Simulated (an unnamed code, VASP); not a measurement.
# InGaAs2 in two plane-wave programs, part 2 of 2

Wanted: the spread between two codes on one cell, functional and k mesh. The cell is generated by rule, not measured, and may not be a known phase. The cell is taken from a series of runs on this material, whose earlier steps may have relaxed, scaled, displaced or heated it; both programs get it as it stands.

VASP 6.6.1 and the unnamed code.

So far. Step 2 (VASP: single point, HSE06): The k-mesh is coarse for exact exchange; levels may shift by about 0.1 eV on a finer one.

The structure was built from a prototype and need not be the compound's stable phase.

## (3) the unnamed code: single point, HSE06

Level of this step: the unnamed code beside VASP: Kohn-Sham DFT, plane waves, HSE06 (unnamed code).

The unnamed code runs on its default PAW (the set named soft_2) files.

The same cell, functional, mesh and smearing now go to the unnamed code, which takes its cutoff from its data sets.

Input file input.yaml:

```yaml
crystal:
  lattice:
    - [4.1082578285, 0.0, 0.0]
    - [0.0, 4.1079980128, 0.0]
    - [0.0, 0.0, 11.675547253]
  atoms:
    - { symbol: In, position: [0.0, 0.0, 0.0657742334] }
    - { symbol: As, position: [0.5, 0.0, 0.1997424418] }
    - { symbol: In, position: [0.5, 0.5, 0.3337288769] }
    - { symbol: As, position: [0.0, 0.5, 0.4687799813] }
    - { symbol: Ga, position: [0.0, 0.0, 0.5836899621] }
    - { symbol: As, position: [0.5, 0.0, 0.6997539084] }
    - { symbol: Ga, position: [0.5, 0.5, 0.8158145863] }
    - { symbol: As, position: [0.0, 0.5, 0.9307231993] }
kpoints:
  mp_grid: { grid: [4, 4, 2] }
hamiltonian:
  xc: hse06
scf:
  occupations: { method: fermi_dirac, width: 0.03 }
  n_extra_bands: 6
output:
  eigenvalues: true
  write_density: true
  write_potential: true
  elf: true
  volumetric_format: npy
```

Launch:

```console
$ dft run input.yaml --threads 3 --pin off --max-ram 92160MiB --backend cuda --devices 1 --max-vram 13GiB --events-out ev --progress --plain --runs-dir out
```

Numbers of over 12 decimals in the logs are rounded to 6 here.

The program printed:

```text
scf.n_extra_bands = 6 over 56 filled bands (N_el = 112.0): the run solves 62 bands
GPUs: using 1 of 1 available (devices: 1).
Engine: dft, x86_64-unknown-linux-gnu
Pseudopotentials: kind: paw
Pseudopotential: In, paw, valence charge 13, recommended cutoff 420 eV (normal), In.paw
Pseudopotential: As, paw, valence charge 15, recommended cutoff 420 eV (normal), As.paw
Pseudopotential: Ga, paw, valence charge 13, recommended cutoff 420 eV (normal), Ga.paw
Functional definition: HSE06
  parameter a = 0.25
  parameter omega = 0.11/bohr
  exchange = pbe_x - a*pbe_x_sr(omega) + a*exact_x_sr(omega)
  correlation = pbe_c
device memory: the entry about to start is reckoned to put 3.0 GiB on a device that reports 34.9 GiB free (of which the cap on the GPU budget leaves the run 13.0 GiB)
GPU FFT provider: cuFFT
GPU libraries: cuBLAS 13.8.2, cuFFT 12.4.0, cuSOLVER 12.3.4
Crystal: 8 atoms, lattice volume = 197.045 Å³
Basis set: ecut = 420 eV, 3887 PW (Γ)
Bands: 62, of which v1, the nominal top of the filled ones, is band 56 counted from 1 (55 counted from 0)
Symmetry: 4 space group operations
Space group: Pmm2 (ITA 25), of the structure as read, at distance tolerance 5.8e-5 Å
k-points: 18 of 32
Non-local potential: In, projectors of the file, l = 0: 2, l = 1: 2, l = 2: 2, l = 3: 2
Non-local potential: As, projectors of the file, l = 0: 2, l = 1: 2, l = 2: 3, l = 3: 1
Non-local potential: Ga, projectors of the file, l = 0: 2, l = 1: 2, l = 2: 3, l = 3: 1
PAW form: soft (Blöchl's): semilocal exchange-correlation on the pseudo side does not see the compensation charge
PAW frozen core: In, regenerated for the run's functional, and the local potential with it (the file was generated under x = pbe(κ = 0.804, μ = 0.219515), c = pbe(β = 0.066725))
PAW frozen core: As, regenerated for the run's functional, and the local potential with it (the file was generated under x = pbe(κ = 0.804, μ = 0.219515), c = pbe(β = 0.066725))
PAW frozen core: Ga, regenerated for the run's functional, and the local potential with it (the file was generated under x = pbe(κ = 0.804, μ = 0.219515), c = pbe(β = 0.066725))
PAW one-centre angular grid: In, 590 points (default); XC on 64 Gauss nodes
PAW one-centre angular grid: As, 590 points (default); XC on 64 Gauss nodes
PAW one-centre angular grid: Ga, 590 points (default); XC on 64 Gauss nodes
Initial density: superposition of atomic densities (neutral atoms: chi_scale 0, normalization atom), corrected by the library's trained network
Initial wavefunctions: pseudopotential atomic-orbital guess
GPU buffer pool allocated for 72000 grid points (all kernels)
GPU transforms: local potential and band sums: pruned to the plane-wave sphere, on 27×27×80
Functional: x = pbe(κ = 0.804, μ = 0.219515), c = pbe(β = 0.066725), warm-up for x = pbe(κ = 0.804, μ = 0.219515) + 0.25 (exact − pbe) at short range (hse, ω = 0.207870 Å⁻¹), c = pbe(β = 0.066725); HSE06 as pw.x's `hse` composes it (authors' and Libxc's form: `xc: wpbeh`)
SCF iter   1: F=—  HF=-38188.057080 eV  |F-HF|=—  |Δ(HF+E_count)|=         —  Δρ=1.69e-3  dr2=8.50e-3  ethr=1.77e-3  ⟨swp⟩=7.2  Hψ=4441  notcnv=0
preconditioner: auto → none  [insulator: Δε(μ)=0.097 eV  Ē_g=13.230 eV  σ=0.030 eV  W_gap=0.65  n_scr=56 (ndim 8)  ℏωp=22.4 eV  f_vac=0.089  D(μ)=0.80/eV (n_scr^D=2)]
SCF iter   2: F=—  HF=-38188.056258 eV  |F-HF|=—  |Δ(HF+E_count)|=   8.22e-4  Δρ=5.63e-4  dr2=1.38e-3  ethr=7.59e-6  ⟨swp⟩=5.9  Hψ=4074  notcnv=0  defer=8
SCF iter   3: F=—  HF=-38188.056263 eV  |F-HF|=—  |Δ(HF+E_count)|=   4.71e-6  Δρ=3.45e-4  dr2=1.55e-3  ethr=1.23e-6  ⟨swp⟩=5.8  Hψ=2748  notcnv=0  defer=6
iter 4 solved again at ethr=1.11e-7 eV; its pass at ethr=1.23e-6 eV (dr2=1.24e-4 eV) is discarded
SCF iter   4: F=—  HF=-38188.056112 eV  |F-HF|=—  |Δ(HF+E_count)|=   1.51e-4  Δρ=2.01e-4  dr2=1.27e-4  ethr=1.11e-7  ⟨swp⟩=4.4  Hψ=4790  notcnv=0  defer=2
SCF iter   5: F=—  HF=-38188.056127 eV  |F-HF|=—  |Δ(HF+E_count)|=   1.54e-5  Δρ=1.05e-4  dr2=3.73e-5  ethr=1.11e-7  ⟨swp⟩=2.9  Hψ=2164  notcnv=0
SCF iter   6: F=—  HF=-38188.056136 eV  |F-HF|=—  |Δ(HF+E_count)|=   8.92e-6  Δρ=2.92e-5  dr2=1.67e-6  ethr=3.33e-8  ⟨swp⟩=3.9  Hψ=2448  notcnv=0
SCF iter   7: F=—  HF=-38188.056138 eV  |F-HF|=—  |Δ(HF+E_count)|=   2.14e-6  Δρ=1.09e-5  dr2=1.70e-7  ethr=1.49e-9  ⟨swp⟩=4.3  Hψ=3346  notcnv=0
SCF iter   8: F=—  HF=-38188.056139 eV  |F-HF|=—  |Δ(HF+E_count)|=   2.31e-7  Δρ=4.86e-6  dr2=3.60e-7  ethr=1.52e-10  ⟨swp⟩=4.8  Hψ=3237  notcnv=0
SCF iter   9: F=—  HF=-38188.056139 eV  |F-HF|=—  |Δ(HF+E_count)|=   2.98e-8  Δρ=2.52e-6  dr2=6.05e-8  ethr=1.52e-10  ⟨swp⟩=4.9  Hψ=2424  notcnv=0
[...]
SCF 1 converged in 11 iterations: F = -38188.056139 eV  dr2 = 2.33e-10
  greatest PAW one-centre occupation: 0.999 electrons in one spin orbital (limit 2), on the As atom at site 5 (counted from 0), in its partial waves of l = 2
device memory: the entry about to start is reckoned to put 3.9 GiB (of the 4.0 GiB reckoned in all, the device holds 0.1 GiB already) on a device that reports 34.8 GiB free (of which the cap on the GPU budget leaves the run 12.9 GiB)
GPU FFT provider: cuFFT
GPU libraries: cuBLAS 13.8.2, cuFFT 12.4.0, cuSOLVER 12.3.4
Initial density: handed on by an earlier stage of this run
Initial wavefunctions: those handed on with the density
GPU buffer pool allocated for 72000 grid points (all kernels)
GPU transforms: local potential and band sums: pruned to the plane-wave sphere, on 27×27×80
Functional: x = pbe(κ = 0.804, μ = 0.219515) + 0.25 (exact − pbe) at short range (hse, ω = 0.207870 Å⁻¹), c = pbe(β = 0.066725); HSE06 as pw.x's `hse` composes it (authors' and Libxc's form: `xc: wpbeh`)
Exchange kernel: α = 0.2500, screened, ω = 0.2079 Å⁻¹, Wigner–Seitz truncation, v(0) = 1040.2421 eV·Å³, q-mesh 4×4×2, nearest image of the exchange supercell L = 16.43 Å, pair-density grid 20×20×54, without the augmentation charges, whose exchange is taken in its separable form by FFT convolution over the k-point mesh (sized by the pseudopotential files, 30×30×80 at the most), smooth part of the exact exchange by density-matrix convolution in up to 5.80 GiB of GPU memory as planned if the GPU has room (build and FFT work areas not counted)
Frozen-core exchange: fock
[...]
eigensolver tolerance schedule calibrated: the retry pair's looser diagonalisation under-reported the residual by θ = 0.45 (0.13/decade); ethr = c·dr2/N_el runs at the constant in force after the calibration composes with the one it found (an armed cap, an earlier calibration), c = 5.8e-2
preconditioner: auto → none  [insulator: Δε(μ)=0.841 eV  Ē_g=15.469 eV  σ=0.030 eV  W_gap=1.00  n_scr=56 (ndim 8)  ℏωp=22.4 eV  f_vac=0.084  D(μ)=0.00/eV (n_scr^D=0)]
[...]
SCF iter   6: F=—  HF=-38202.112786 eV  |F-HF|=—  |Δ(HF+E_count)|=   7.00e-4  Δρ=1.57e-4  dr2=4.65e-4  ethr=9.69e-7  ⟨swp⟩=4.1  Hψ=2333  notcnv=0
SCF iter   7: F=—  HF=-38202.113587 eV  |F-HF|=—  |Δ(HF+E_count)|=   8.01e-4  Δρ=1.96e-4  dr2=9.80e-5  ethr=1.92e-7  ⟨swp⟩=4.6  Hψ=3241  notcnv=0
SCF iter   8: F=-38202.113555 eV  HF=-38202.113557 eV  |F-HF|=2.04e-6  |Δ(HF+E_count)|=   3.00e-5  Δρ=3.08e-5  dr2=1.02e-5  ethr=4.71e-8  ⟨swp⟩=4.0  Hψ=2744  notcnv=0
SCF 2 stopped early in 8 iterations: F = -38202.113555 eV  dr2 = 1.02e-5
hybrid outer 1: dexx = +4.298e-2 eV, tail = 2.59e-4 eV
GPU FFT provider: cuFFT
GPU libraries: cuBLAS 13.8.2, cuFFT 12.4.0, cuSOLVER 12.3.4
GPU buffer pool allocated for 72000 grid points (all kernels)
GPU transforms: local potential and band sums: pruned to the plane-wave sphere, on 27×27×80
Exchange kernel: α = 0.2500, screened, ω = 0.2079 Å⁻¹, Wigner–Seitz truncation, v(0) = 1040.2421 eV·Å³, q-mesh 4×4×2, nearest image of the exchange supercell L = 16.43 Å, pair-density grid 20×20×54, without the augmentation charges, whose exchange is taken in its separable form by FFT convolution over the k-point mesh (sized by the pseudopotential files, 30×30×80 at the most), smooth part of the exact exchange by density-matrix convolution in up to 5.80 GiB of GPU memory as planned if the GPU has room (build and FFT work areas not counted)
Frozen-core exchange: fock
SCF iter   1: F=—  HF=-38202.113964 eV  |F-HF|=—  |Δ(HF+E_count)|=         —  Δρ=5.92e-5  dr2=7.61e-6  ethr=1.16e-6  ⟨swp⟩=6.9  Hψ=2533  notcnv=0
preconditioner: auto → none  [insulator: Δε(μ)=0.942 eV  Ē_g=15.380 eV  σ=0.030 eV  W_gap=1.00  n_scr=56 (ndim 8)  ℏωp=22.4 eV  f_vac=0.084  D(μ)=0.00/eV (n_scr^D=0)]
SCF iter   2: F=—  HF=-38202.113969 eV  |F-HF|=—  |Δ(HF+E_count)|=   4.40e-6  Δρ=3.12e-5  dr2=3.22e-6  ethr=6.12e-9  ⟨swp⟩=4.6  Hψ=3904  notcnv=0
SCF iter   3: F=—  HF=-38202.113968 eV  |F-HF|=—  |Δ(HF+E_count)|=   3.06e-7  Δρ=1.85e-5  dr2=2.10e-6  ethr=2.20e-9  ⟨swp⟩=3.9  Hψ=2338  notcnv=0
SCF iter   4: F=—  HF=-38202.113973 eV  |F-HF|=—  |Δ(HF+E_count)|=   4.32e-6  Δρ=1.67e-5  dr2=5.47e-7  ethr=1.22e-9  ⟨swp⟩=5.6  Hψ=3127  notcnv=0  defer=1
SCF iter   5: F=—  HF=-38202.113973 eV  |F-HF|=—  |Δ(HF+E_count)|=   1.14e-7  Δρ=3.48e-6  dr2=1.09e-7  ethr=4.21e-10  ⟨swp⟩=3.4  Hψ=2416  notcnv=0
iter 6 solved again at ethr=2.73e-12 eV; its pass at ethr=7.27e-11 eV (dr2=3.06e-9 eV) is discarded
SCF iter   6: F=-38202.113973 eV  HF=-38202.113973 eV  |F-HF|=4.37e-9  |Δ(HF+E_count)|=   1.91e-8  Δρ=1.39e-6  dr2=2.72e-8  ethr=2.73e-12  ⟨swp⟩=4.1  Hψ=5967  notcnv=0
SCF 3 converged in 6 iterations: F = -38202.113973 eV  dr2 = 2.72e-8
hybrid outer 2: dexx = +5.202e-6 eV, tail = 1.88e-7 eV, Δε = 3.13e-3 eV (about 1.29e-4 eV left of the loop's levels)
hybrid SCF converged: 2 outer / 14 inner (+11 warm-up), last move |dexx| = 5.20e-6 eV, tail = 1.88e-7 eV
Stability not checked: this state was not tested for a lower state beside it, because the functional holds exact exchange (a hybrid, or Hartree-Fock), whose exchange loop this test does not read (fock_operator; see scf.lower_state_search)
Free energy (F): -38202.113973 eV
Frozen-core exchange: fock
Harris-Foulkes:  -38202.113973 eV  (|F-HF|=4.37e-9)
Internal energy: -38202.113973 eV  (E = F + TS)
E sigma→0 (E₀):  -38202.113973 eV
Entropy (-TS):   -0.000000 eV (-0.000 meV/atom)
Fermi energy:    8.404214 eV
--- Per-component energies (eV) ---
  E_band       = -1506.163450
  E_kinetic    = 1130.768609
  E_local      = -14501.766564  (includes V_loc(G=0)·N_el)
  E_nonlocal   = -1096.160109
  E_hartree    = 7202.272578
  E_xc         = -708.893674
  E_vxc        = -506.597930  (∫ρ·V_xc dr)
  E_exx        = -406.186818  (= α·E_x^exact, valence–valence)
  E_paw        = -19417.304847  (= ΣΔE_a)
  E_vpaw       = -124.582931  (= ΣTr[D̂ρ^β])
  E_aug_tail   = -0.000179  (compensation charges beyond the density's cutoff)
  E_ewald      = -10403.048944
  E_core_change = -1.794026  (= ΣΔE_core)
  E_smearing   = -0.000000  (= −TS)
  E_closure    = 0.000000  (closes the sum)
  Σ components = -38202.113973   (vs F -38202.113973, Δ=7.28e-12)
--- Band table (eV; the first three rows and the last of 18) ---
  k-point 0: bands = [... 52 lower, 6.2953, 7.8236, 7.9221, 7.9225, 8.8648, 9.8334, 10.0111, 10.8027, ... 2 higher]
  k-point 1: bands = [... 52 lower, 7.0791, 7.0793, 7.4495, 7.4503, 9.8091, 9.8848, 10.6572, 10.7241, ... 2 higher]
  k-point 2: bands = [... 52 lower, 6.3168, 6.5657, 6.6226, 7.6548, 10.2994, 10.5674, 10.8879, 11.1341, ... 2 higher]
  k-point 17: bands = [... 52 lower, 4.8212, 4.8213, 4.8431, 4.8436, 10.9035, 10.9647, 11.0411, 11.1264, ... 2 higher]
```

It took 54 s on 1 × NVIDIA H100 80GB HBM3 (shared by up to 6 runs) with 3 threads of AMD EPYC 7R13 (Zen 3), shared host; peak memory 1.6 GiB.

## (4) Comparison

Known differences besides the potentials themselves: exact exchange at q = 0 is treated differently, which shows on coarse meshes; VASP keeps PBE cores, the unnamed code makes them for the functional; the data sets hold 112 valence electrons in the unnamed code (on its default PAW (the set named soft_2) files) and 72 in VASP; the cutoff is 420 eV in the unnamed code and 400 eV in VASP; VASP takes a coarser grid for exact exchange (PRECFOCK = Fast). Total energies have different zeros and are not compared.

Compared:

```csv
quantity,unnamed code,VASP,difference
gap on the k mesh (eV),0.942,0.940,+0.002
```

A gap on the mesh is an upper bound, since the band edges may lie between its points.

## (5) What came out

- difference in gap on the k mesh (single point, HSE06): 0.0025 eV

What this shows: The difference in gap on the k mesh is 0.0025 eV (single point, HSE06), within the 0.08 eV picked in this series as the mark of a large difference. The data sets hold unlike numbers of valence electrons (112 in the unnamed code and 72 in VASP), so part of the differences may come from the potentials. Such differences can come from data sets, numerical settings and the points named under the comparisons, not from the functional's error against experiment.

[Lines on the potential files, build, host, timing and source positions are cut from VASP's logs without a mark.]

[Logs are printed without paths, hosts, clocks, repeated set-up lines and the standing remarks that a program may print on its own settings, such as how far it seeks lower states.]

[Hosts, paths, dates, database ids (printed as entryN), source tags and the programs' standing remarks are cut or masked in the printed files.]

[VASP runs that did not converge can be left out without a line of their own.]
